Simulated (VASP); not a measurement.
# Mg13Cd3Te16 (P1) in VASP: further runs, part 2 of 3

VASP 6.6.1.

### 3 Single point, revPBE+D3(BJ)

Input file INCAR:

```
  PREC = Accurate
  ENCUT = 600
  EDIFF = 1E-6
  ISMEAR = -1
  SIGMA = 0.05
  LREAL = Auto
  LASPH = T
  NELM = 120
  ALGO = Normal
  ISIF = 2
  LWAVE = F
  LCHARG = T
  GGA = RE
  IVDW = 12
  LELF = T
  LVHAR = T
  NBANDS = 101
  ISYM = 0
  GGA_COMPAT = F
```

Input file KPOINTS:

```
Automatic mesh
0
Gamma
  1 1 1
  0.25 0.25 0.25
```

Input file POSCAR:

```
Mg13Cd3Te16
1.0
   13.3718840000      0.0000000000      0.0000000000
    0.0000000000     13.3718840000      0.0000000000
    0.0000000000      0.0000000000      6.6859420000
Mg Cd Te
13 3 16
Direct
    0.9995340000      0.9993760000      0.9998910000
    0.5009820000      0.9988880000      0.0015500000
    0.2493500000      0.2474880000      0.0011920000
    0.2479140000      0.7489990000      0.0022450000
    0.7497570000      0.2490470000      0.9984200000
    0.7493250000      0.7500300000      0.9974370000
    0.2490430000      0.9982720000      0.4982270000
    0.2496090000      0.5004400000      0.5008320000
    0.7522590000      0.4990900000      0.4973120000
    0.0007720000      0.2517010000      0.5023840000
    0.9992610000      0.7492250000      0.4973330000
    0.5023180000      0.2484260000      0.5000190000
    0.4997940000      0.7480810000      0.5025690000
    0.0005800000      0.4964770000      0.9970560000
    0.5008250000      0.5012750000      0.9972840000
    0.7512660000      0.0006520000      0.5001410000
    0.1257760000      0.1257620000      0.2499320000
    0.1252380000      0.6257610000      0.2582920000
    0.6268630000      0.1230200000      0.2509020000
    0.6235510000      0.6256130000      0.2460030000
    0.3745530000      0.3770900000      0.2535250000
    0.3767550000      0.8737800000      0.2554670000
    0.8730330000      0.3755050000      0.2534330000
    0.8773860000      0.8734050000      0.2441510000
    0.3741780000      0.1246810000      0.7470920000
    0.3743270000      0.6266040000      0.7496390000
    0.8766190000      0.1278060000      0.7494300000
    0.8756560000      0.6246590000      0.7533050000
    0.1269370000      0.3739720000      0.7509870000
    0.1240110000      0.8726110000      0.7502440000
    0.6258670000      0.3752850000      0.7504030000
    0.6273390000      0.8769280000      0.7519180000
```

Potentials or basis: VASP PAW PBE potentials, release 64 (Mg, Cd, Te).

Started as:

```console
$ cat potpaw_PBE.64/Mg/POTCAR potpaw_PBE.64/Cd/POTCAR potpaw_PBE.64/Te/POTCAR > POTCAR
$ mpirun -np 1 vasp_std > vasp.out
```

OUTCAR:

```text
PREC = Accurate
   ENCUT = 600
   EDIFF = 1E-6
   ISMEAR = -1
   LREAL = Auto
   LASPH = T
   NELM = 120
   ISIF = 2
   GGA = RE
   IVDW = 12
   ISYM = 0
 IVDW          = 12

 ion  position               nearest neighbor table
   1  1.000  0.999  1.000-  24 2.86  30 2.90  27 2.91  17 2.92
   2  0.501  0.999  0.002-  32 2.88  19 2.89  22 2.91  25 2.93
   3  0.249  0.247  0.001-  17 2.85  29 2.89  25 2.89  21 2.94
   4  0.248  0.749  0.002-  30 2.88  18 2.89  26 2.90  22 2.94
   5  0.750  0.249  0.998-  27 2.88  31 2.89  19 2.90  23 2.91
   6  0.749  0.750  0.997-  32 2.87  28 2.89  20 2.89  24 2.89
[... 24 lines left out ...]
  31  0.626  0.375  0.750-   5 2.89  15 2.89  12 2.90   9 2.91
  32  0.627  0.877  0.752-   6 2.87   2 2.88  16 2.88  13 2.94

IMPORTANT INFORMATION: All symmetrisations will be switched off!
NOSYMM: (Re-)initialisation of all symmetry stuff for point group C_1.

----------------------------------------------------------------------------------------

                                     Primitive cell

  volume of cell :    1195.4951

  direct lattice vectors                    reciprocal lattice vectors
    13.371884000  0.000000000  0.000000000     0.074783778  0.000000000  0.000000000
     0.000000000 13.371884000  0.000000000     0.000000000  0.074783778  0.000000000
     0.000000000  0.000000000  6.685942000     0.000000000  0.000000000  0.149567555

  length of vectors
    13.371884000 13.371884000  6.685942000     0.074783778  0.074783778  0.149567555

  position of ions in fractional coordinates (direct lattice)
     0.999534000  0.999376000  0.999891000
     0.500982000  0.998888000  0.001550000
     0.249350000  0.247488000  0.001192000
     0.247914000  0.748999000  0.002245000
     0.749757000  0.249047000  0.998420000
     0.749325000  0.750030000  0.997437000
[... 24 lines left out ...]
     0.625867000  0.375285000  0.750403000
     0.627339000  0.876928000  0.751918000

  ion indices of the primitive-cell ions
   primitive index   ion index
                 1           1
                 2           2
                 3           3
                 4           4
                 5           5
                 6           6
[... 24 lines left out ...]
                31          31
                32          32

----------------------------------------------------------------------------------------

 KPOINTS: Automatic mesh

Automatic generation of k-mesh.
 Grid dimensions read from file:
 generate k-points for:    1    1    1

 Generating k-lattice:

  Cartesian coordinates                     Fractional coordinates (reciprocal lattice)
     0.074783778  0.000000000  0.000000000     1.000000000  0.000000000  0.000000000
     0.000000000  0.074783778  0.000000000     0.000000000  1.000000000  0.000000000
     0.000000000  0.000000000  0.149567555     0.000000000  0.000000000  1.000000000

  Length of vectors
     0.074783778  0.074783778  0.149567555

  Shift w.r.t. Gamma in fractional coordinates (k-lattice)
     0.250000000  0.250000000  0.250000000

 Subroutine IBZKPT returns following result:
 ===========================================

 Found      4 irreducible k-points:

 Following reciprocal coordinates:
            Coordinates               Weight
  0.250000  0.250000  0.250000      2.000000
 -0.250000  0.250000  0.250000      2.000000
 -0.250000 -0.250000  0.250000      2.000000
  0.250000 -0.250000  0.250000      2.000000
   k-points           NKPTS =      4   k-points in BZ     NKDIM =      4   number of bands    NBANDS=    101
   number of dos      NEDOS =    301   number of ions     NIONS =     32
   total plane-waves  NPLWV = 629856
   dimension x,y,z NGX =   108 NGY =  108 NGZ =   54
   dimension x,y,z NGXF=   216 NGYF=  216 NGZF=  108
   ions per type =              13   3  16
   NGX,Y,Z   is equivalent  to a cutoff of  13.43, 13.43, 13.43 a.u.
   NGXF,Y,Z  is equivalent  to a cutoff of  26.85, 26.85, 26.85 a.u.
 SYSTEM =  unknown system
   PREC   = accura    normal or accurate (medium, high low for compatibility)
   ISTART =      0    job   : 0-new  1-cont  2-samecut
   ICHARG =      2    charge: 1-file 2-atom 10-const
   ISPIN  =      1    spin polarized calculation?
   LNONCOLLINEAR =      F non collinear calculations
   LSORBIT =      F    spin-orbit coupling
   LASPH  =      T    aspherical Exc in radial PAW
   ENCUT  =  600.0 eV  44.10 Ry    6.64 a.u.  26.71 26.71 13.35*2*pi/ulx,y,z
   NELM   =    120;   NELMIN=  2; NELMDL= -5     # of ELM steps
   EDIFF  = 0.1E-05   stopping-criterion for ELM
   LREAL  =      T    real-space projection
   EDIFFG = 0.1E-04   stopping-criterion for IOM
   NSW    =      0    number of steps for IOM
   IBRION =     -1    ionic relax: 0-MD 1-quasi-New 2-CG
   NFREE  =      0    steps in history (QN), initial steepest desc. (CG)
   ISIF   =      2    stress and relaxation
   ISYM   =      0    0-nonsym 1-usesym 2-fastsym
   POTIM  = 0.5000    time-step for ionic-motion
   TEBEG  =    0.0;   TEEND  =   0.0 temperature during run
   PSTRESS=    0.0 pullay stress
   NELECT =     158.0000    total number of electrons
   NUPDOWN=      -1.0000    fix difference up-down
   EMIN   =  10.00;   EMAX   =-10.00  energy-range for DOS
   EFERMI =   0.00;   METHOD = LEGACY
   ISMEAR =    -1;   SIGMA  =   0.05  broadening in eV -4-tet -1-fermi 0-gaus
   EFERMI_NEDOS =   21; number of points for ismear=-14 and -15
   IALGO  =     38    algorithm
   IMIX   =      4    mixing-type and parameters
     AMIX     =   0.40;   BMIX     =  1.00
     AMIX_MAG =   1.60;   BMIX_MAG =  1.00
  volume/ion in A,a.u.               =      37.36       252.11
  Fermi-wavevector in a.u.,A,eV,Ry     =   0.833895  1.575833  9.461226  0.695381
  Thomas-Fermi vector in A             =   1.947195
   LORBIT       =      0    0 simple, 1 ext, 2 COOP (PROOUT), +10 PAW based schemes
   GGA     = RE    functional components
   LHFCALC =     F    Hartree Fock is set to
   AEXX    =    0.0000 exact exchange contribution
   IVDW    =    12    specifies the selected vdW correction
   LEPSILON=     F    determine dielectric tensor
   LRPA    =     F    only Hartree local field effects (RPA)
 non-spin polarized calculation
  energy-cutoff  :      600.00
  volume of cell :     1195.50
 maximum number of plane-waves:     39884
 NGX is ok and might be reduce to   108
   NGX = 53   NGY = 53   NGZ = 27

 number of electron     158.0000005 magnetization

 Free energy of the ion-electron system (eV)
  ---------------------------------------------------
  ext. energy  EPLUGINS =         0.00000000
  ---------------------------------------------------
  free energy    TOTEN  =       -90.41150735 eV

  energy without entropy =      -90.41150735  energy(sigma->0) =      -90.41150735

 E-fermi :   2.4593     XC(G=0):  -7.4420

 val. band max:        1.2113068578   @ k =  -0.2500  -0.2500   0.2500
 cond. band min:       4.0620511413   @ k =   0.2500   0.2500   0.2500
 fundamental gap:      2.8507442834
 Fermi energy:         2.4593296652

 k-point     1 :       0.2500    0.2500    0.2500
  band No.  band energies     occupation
      1      -8.5549      2.00000
      2      -8.4547      2.00000
      3      -8.4155      2.00000
      4      -8.3455      2.00000
      5      -8.2920      2.00000
      6      -8.2688      2.00000
[... 83 lines left out ...]
     90       5.0927      0.00000
     91       5.1513      0.00000

 k-point     2 :      -0.2500    0.2500    0.2500
  band No.  band energies     occupation
      1      -8.5551      2.00000
      2      -8.4408      2.00000
      3      -8.4321      2.00000
      4      -8.3505      2.00000
      5      -8.2759      2.00000
      6      -8.2668      2.00000
[... 83 lines left out ...]
     90       5.1124      0.00000
     91       5.1572      0.00000

 k-point     3 :      -0.2500   -0.2500    0.2500
  band No.  band energies     occupation
      1      -8.5543      2.00000
      2      -8.4554      2.00000
      3      -8.4148      2.00000
      4      -8.3486      2.00000
      5      -8.2940      2.00000
      6      -8.2677      2.00000
[... 83 lines left out ...]
     90       5.0981      0.00000
     91       5.1626      0.00000

 k-point     4 :       0.2500   -0.2500    0.2500
  band No.  band energies     occupation
      1      -8.5551      2.00000
      2      -8.4411      2.00000
      3      -8.4323      2.00000
      4      -8.3498      2.00000
      5      -8.2805      2.00000
      6      -8.2560      2.00000
[... 83 lines left out ...]
     90       5.1029      0.00000
     91       5.1604      0.00000
 [bands above 91 left out]

------------------------ aborting loop because EDIFF is reached ----------------------------------------

 Edisp (eV)  -16.07552

 E6    (eV) :    -4.7309

 E8    (eV) :   -11.3446

  FORCE on cell =-STRESS in cart. coord.  units (eV):
  Direction    XX          YY          ZZ          XY          YZ          ZX
  --------------------------------------------------------------------------------------
  -------------------------------------------------------------------------------------
  Total     -29.12729   -29.13620   -29.07566    -0.45557    -0.26143    -0.53834
  in kB     -39.03578   -39.04772   -38.96659    -0.61055    -0.35036    -0.72148
  external pressure =      -39.02 kB  Pullay stress =        0.00 kB

 VOLUME and BASIS-vectors are now :
 -----------------------------------------------------------------------------
  energy-cutoff  :      600.00
  volume of cell :     1195.50
      direct lattice vectors                 reciprocal lattice vectors
    13.371884000  0.000000000  0.000000000     0.074783778  0.000000000  0.000000000
     0.000000000 13.371884000  0.000000000     0.000000000  0.074783778  0.000000000
     0.000000000  0.000000000  6.685942000     0.000000000  0.000000000  0.149567555

 POSITION                                       TOTAL-FORCE (eV/Angst)
 -----------------------------------------------------------------------------------
     13.36565     13.36354      6.68521         0.072849      0.057663     -0.050575
      6.69907     13.35701      0.01036        -0.082293      0.034735     -0.014794
      3.33428      3.30938      0.00797         0.147788      0.117918      0.025355
      3.31508     10.01553      0.01501         0.087285      0.036297      0.055384
     10.02566      3.33023      6.67538        -0.002441      0.053952      0.050630
     10.01989     10.02931      6.66881         0.029149     -0.017643      0.043216
[... 24 lines left out ...]
      8.36902      5.01827      5.01715         0.133577     -0.158679     -0.159742
      8.38870     11.72618      5.02728        -0.206156     -0.240718      0.030299
 -----------------------------------------------------------------------------------
    total drift:                               -0.005183     -0.048538     -0.016971

  FREE ENERGIE OF THE ION-ELECTRON SYSTEM (eV)
  ---------------------------------------------------
  free  energy   TOTEN  =      -106.4870241878 eV

  energy  without entropy=     -106.4870241877  energy(sigma->0) =     -106.48702419
```

Run time: 29 min. Hardware: 1 thread of Intel Xeon 8259CL, shared host; peak memory 1.4 GiB.

What came out:

| Item | Value |
| --- | --- |
| Free energy | -106.4870 eV |
| Pressure | -3.9 GPa |
| Largest force | 0.418 eV/Å |
| Band gap on the k mesh | 2.85 eV (least direct gap 2.86 eV) |
| Dispersion energy per atom | -0.502 eV |

Forces on the atoms (eV/Å):
```
Mg   0.073  0.058 -0.051
Mg  -0.082  0.035 -0.015
Mg   0.148  0.118  0.025
Mg   0.087  0.036  0.055
Mg  -0.002  0.054  0.051
Mg   0.029 -0.018  0.043
Mg   0.019  0.003  0.053
Mg   0.060  0.017  0.034
Mg  -0.144  0.155  0.091
Mg   0.008  0.000 -0.085
Mg  -0.031  0.010  0.108
Mg  -0.085  0.092 -0.007
Mg   0.093  0.083 -0.001
Cd   0.024  0.125  0.143
Cd  -0.120 -0.070  0.017
Cd   0.137 -0.077 -0.017
Te  -0.139 -0.090  0.047
Te   0.050 -0.046 -0.130
Te  -0.186  0.226 -0.195
Te   0.289  0.122  0.277
Te  -0.053 -0.260 -0.002
Te  -0.091  0.022 -0.142
Te   0.035 -0.244 -0.024
Te  -0.046 -0.044  0.031
Te   0.085 -0.045  0.091
Te  -0.133  0.044 -0.054
Te   0.088 -0.019  0.133
Te  -0.161  0.109 -0.221
Te   0.099 -0.098 -0.123
Te   0.025  0.102 -0.005
Te   0.134 -0.159 -0.160
Te  -0.206 -0.241  0.030
```

Stress tensor (GPa, compression positive):
```
-3.90 -0.06 -0.07
-0.06 -3.90 -0.04
-0.07 -0.04 -3.90
```

Caveat: the k points lie up to 0.94 Å⁻¹ apart; three body term missing; the PAW data sets were made with another functional, which shifts forces and pressure a little; spin-orbit coupling is left out, which moves the levels of the heavy elements; a shifted mesh leaves out Γ, where band edges can lie.

(Part 2 of 3 ends here.)
